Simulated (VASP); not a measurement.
The cell holds one SnTe (rock salt) (110) slab, with vacuum along c, ions free to move until forces fall under 0.03 eV/Å, no reconstruction beyond this cell, dipole correction on. Ionisation potential and electron affinity count from the cell's own band edges on the k-mesh, surface states included. The mesh misses the zone boundary, where the L points of bulk SnTe with its band edges project, so the true ionisation potential at this level may be lower and the electron affinity higher.

Here is the system:

```
SnTe
1.0
    4.44451     0.00000     0.00000
    0.00000     6.28549     0.00000
    0.00000     0.00000    28.25161
Sn Te
6 6
Direct
  0.00000   0.00000   0.30969
  0.50000   0.50000   0.37061
  0.00000   0.00000   0.46905
  0.50000   0.50000   0.53095
  0.00000   0.00000   0.62939
  0.50000   0.50000   0.69031
  0.50000   0.00000   0.38093
  0.00000   0.50000   0.29970
  0.50000   0.00000   0.54152
  0.00000   0.50000   0.45848
  0.50000   0.00000   0.70030
  0.00000   0.50000   0.61907
```

Calculation: PBEsol GGA, VASP's PBE PAW potentials (set 64) (plane waves; VASP 6.6.1). Settings: 400 eV cut-off, 5×3×1 Γ-centred mesh, Gaussian smearing of 0.050 eV, potentials Sn_d Te.

Slab and bulk use different k-meshes, so the surface energy is good to a few per cent at best.

### Question
Predict its surface energy, ionisation potential, electron affinity.

### Answer

The surface energy is 0.29 J/m^2, the ionisation potential is 4.57 eV and the electron affinity is 4.12 eV.

The cell is a thin slab with vacuum, built from SnTe (rock salt, which distorts at low temperature): (110) face.
